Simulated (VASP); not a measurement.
Method: PBE GGA, VASP's PBE PAW potentials (set 64) (plane waves; VASP 6.6.1).

A VASP calculation is set up with these files.

File KPOINTS:
```
kpoints
0
G
 9 7 1
```

INCAR:
```
SYSTEM = Au(110) slab
PREC = Normal
ENCUT = 400
EDIFF = 1E-6
NELM = 100
ALGO = Normal
LREAL = .FALSE.
LASPH = .TRUE.
ISMEAR = 1
SIGMA = 0.1
GGA = PE
LMAXMIX = 6
LWAVE = .FALSE.
LCHARG = .FALSE.
NELMIN = 4
LDIPOL = .TRUE.
IDIPOL = 3
DIPOL = 0.5 0.5 0.5
LVHAR = .TRUE.
LORBIT = 11
```

### POSCAR
```
Au(110) slab
1.0
  2.9382408867   0.0000000000   0.0000000000
  0.0000000000   4.1552996322   0.0000000000
  0.0000000000   0.0000000000  29.9680392796
Au
10
Direct
  0.0000000000   0.0000000000   0.2819264387
  0.5000000000   0.5000000000   0.3248488771
  0.0000000000   0.0000000000   0.3780709687
  0.5000000000   0.5000000000   0.4253601406
  0.0000000000   0.0000000000   0.4757735728
  0.5000000000   0.5000000000   0.5242264272
  0.0000000000   0.0000000000   0.5746398594
  0.5000000000   0.5000000000   0.6219290313
  0.0000000000   0.0000000000   0.6751511229
  0.5000000000   0.5000000000   0.7180735613
```

POTCAR, in this order: Au (PBE.64 set). Program: vasp_std. Read from the step before: WAVECAR.

Output of the run:

### OSZICAR
```
       N       E                     dE             d eps       ncg     rms          rms(c)
DAV:   1    -0.308792350205E+02   -0.30879E+02   -0.44360E-03  3082   0.650E-01    0.147E-01
DAV:   2    -0.308793454260E+02   -0.11041E-03   -0.16421E-02  3456   0.132E+00    0.200E-01
DAV:   3    -0.308780763902E+02    0.12690E-02   -0.36600E-03  3572   0.627E-01    0.279E-02
DAV:   4    -0.308780727327E+02    0.36575E-05   -0.88768E-05  2844   0.662E-02    0.471E-03
DAV:   5    -0.308780737947E+02   -0.10620E-05   -0.57790E-06  2956   0.121E-02    0.344E-03
DAV:   6    -0.308780741528E+02   -0.35805E-06   -0.92971E-08  1692   0.157E-03
   1 F= -.30878074E+02 E0= -.30879042E+02  d E =0.290251E-02
```

File OUTCAR:
```
------------------------ aborting loop because EDIFF is reached ----------------------------------------
  FORCE on cell =-STRESS in cart. coord.  units (eV):
  Direction    XX          YY          ZZ          XY          YZ          ZX
  --------------------------------------------------------------------------------------
  Total       -3.8548591     -1.9387164      0.3265350      0.0000000      0.0000000      0.0000000
  in kB      -16.8799449     -8.4893960      1.4298558      0.0000000      0.0000000      0.0000000
  external PRESSURE =      -7.9798284 kB  Pullay stress =       0.0000000 kB
  volume of cell :      365.89
      direct lattice vectors                 reciprocal lattice vectors
     2.938240887  0.000000000  0.000000000     0.340339693  0.000000000  0.000000000
     0.000000000  4.155299632  0.000000000     0.000000000  0.240656532  0.000000000
     0.000000000  0.000000000 29.968039280     0.000000000  0.000000000  0.033368883
 POSITION                                       TOTAL-FORCE (eV/Angst)
 -----------------------------------------------------------------------------------
      0.00000      0.00000      8.44878         0.000000      0.000000     -0.012265
      1.46912      2.07765      9.73508         0.000000      0.000000     -0.011611
      0.00000      0.00000     11.33005         0.000000      0.000000     -0.021947
      1.46912      2.07765     12.74721         0.000000      0.000000     -0.005544
      0.00000      0.00000     14.25800         0.000000      0.000000      0.009562
      1.46912      2.07765     15.71004         0.000000      0.000000     -0.009562
      0.00000      0.00000     17.22083         0.000000      0.000000      0.005544
      1.46912      2.07765     18.63799         0.000000      0.000000      0.021947
      0.00000      0.00000     20.23296         0.000000      0.000000      0.011611
      1.46912      2.07765     21.51926         0.000000      0.000000      0.012265
 -----------------------------------------------------------------------------------
    total drift:                                0.000000      0.000000     -0.000000
  FREE ENERGIE OF THE ION-ELECTRON SYSTEM (eV)
  ---------------------------------------------------
  free  energy   TOTEN  =       -30.8780741528 eV

  energy  without entropy=      -30.8809766643  energy(sigma->0) =      -30.87904166

 total charge

# of ion       s       p       d       tot
------------------------------------------
    1        0.561   0.207   8.800   9.569
    2        0.524   0.292   8.764   9.581
    3        0.524   0.305   8.766   9.595
    4        0.518   0.311   8.762   9.591
    5        0.522   0.311   8.761   9.594
    6        0.522   0.311   8.761   9.594
    7        0.518   0.311   8.762   9.591
    8        0.524   0.305   8.766   9.595
    9        0.524   0.292   8.764   9.581
   10        0.561   0.207   8.800   9.569
--------------------------------------------------
tot          5.301   2.854  87.707  95.862
```
(Selected blocks of OUTCAR.)

The cell is a thin slab with vacuum, built from Au (fcc): (110) face.
